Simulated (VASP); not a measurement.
OSZICAR of a VASP run on CdGeAs₂ (chalcopyrite):

File OSZICAR:
```
       N       E                     dE             d eps       ncg     rms          rms(c)
DAV:   1     0.714928783375E+03    0.71493E+03   -0.33351E+04  3302   0.274E+03
DAV:   2     0.775369552474E+02   -0.63739E+03   -0.62039E+03  2588   0.830E+02
DAV:   3    -0.298090507371E+02   -0.10735E+03   -0.10562E+03  2928   0.189E+02
DAV:   4    -0.362597366800E+02   -0.64507E+01   -0.64261E+01  3069   0.527E+01
DAV:   5    -0.363941789572E+02   -0.13444E+00   -0.13431E+00  3029   0.792E+00    0.113E+01
DAV:   6    -0.353780194580E+02    0.10162E+01   -0.21081E+00  2993   0.126E+01    0.829E+00
DAV:   7    -0.352295284553E+02    0.14849E+00   -0.10554E+00  2874   0.424E+00    0.289E+00
DAV:   8    -0.352170495922E+02    0.12479E-01   -0.14212E-01  2924   0.331E+00    0.645E-01
DAV:   9    -0.352152885468E+02    0.17610E-02   -0.17693E-02  3066   0.139E+00    0.148E-01
DAV:  10    -0.352149174863E+02    0.37106E-03   -0.19019E-03  3086   0.328E-01    0.483E-02
DAV:  11    -0.352149474987E+02   -0.30012E-04   -0.60769E-04  2777   0.158E-01    0.506E-02
DAV:  12    -0.352149292384E+02    0.18260E-04   -0.14850E-04  2647   0.104E-01    0.156E-02
DAV:  13    -0.352149296050E+02   -0.36663E-06   -0.97123E-06  2842   0.193E-02
   1 F= -.29519331E+02 E0= -.29519267E+02  d E =-.295193E+02
```

### Question
Which electronic solver shows in the log?

### Answer
It is blocked Davidson (ALGO = Normal, or the opening steps of other solvers). The INCAR had ALGO = Normal.

### Question
Can the final energy be trusted as converged?

### Answer
The run converged. It stopped with EDIFF = 1E-6, NELM = 100, NSW = 40 and EDIFFG = -0.02 after 1 ionic step (LDA (Ceperley-Alder, Perdew-Zunger), plane waves, VASP's LDA PAW potentials (set 64)).

The compound is CdGeAs2 in the chalcopyrite structure. This run relaxes it under an external pressure of 5 GPa, from a cell already close to equilibrium at that pressure. F and E0 in the last line therefore include the pV term and are enthalpies, which is why they lie above the energy of the last DAV line.
